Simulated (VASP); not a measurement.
An input for the unnamed code (written as the equivalent of a VASP run, and not itself run):

Unnamed-code input:
```yaml
crystal:
  lattice:
    - [2.9500000, 0.0000000, 0.0000000]
    - [0.0000000, 2.9500000, 0.0000000]
    - [0.0000000, 0.0000000, 2.9500000]
  atoms:
    - { symbol: Zn, position: [0.5012280, 0.4943850, 0.5107480] }
    - { symbol: Cu, position: [-0.0012280, 0.0056150, -0.0107480] }
kpoints:
  mp_grid: { grid: [8, 8, 8], shift: [0.5, 0.5, 0.5] }
hamiltonian:
  xc: pbe
  pseudopotentials: { kind: paw }
scf:
  occupations: { method: fermi_dirac, width: 0.05 }
  max_iter: 100
output: { forces: true, stress: true, eigenvalues: true }
```

Translate this input to VASP (INCAR, KPOINTS, POSCAR, choice of POTCAR).

This is not unique; one that fits is 
INCAR:
```
ALGO=Normal
EDIFF=1E-6
ENCUT=300
GGA=PE
ISIF=2
ISMEAR=-1
LASPH=.True.
LCHARG=.False.
LMAXMIX=4
LREAL=.False.
LWAVE=.False.
NELM=100
PREC=Accurate
SIGMA=0.05
SYSTEM=CuZn
```

File KPOINTS:
```
Automatic
0
G
 8 8 8
0.5 0.5 0.5
```

### POSCAR
```
CuZn
1
    2.9500000000     0.0000000000     0.0000000000
    0.0000000000     2.9500000000     0.0000000000
    0.0000000000     0.0000000000     2.9500000000
Zn Cu
1 1
Direct
  0.5012280000   0.4943850000   0.5107480000
 -0.0012280000   0.0056150000  -0.0107480000
```

POTCAR, in this order: Zn Cu (PBE.64 set). Program: vasp_std.

Limits of the translation: each code has its own PAW files, so the cut-off isn't converted (ENCUT is set for VASP's; basis.ecutwfc is left out, and the unnamed code then takes the one that its files recommend); the unnamed code stops its SCF on the density residual and VASP on the energy change (EDIFF).

The structure is a typed CuZn crystal. The cell was not relaxed at this level, atoms are displaced from their ideal sites.
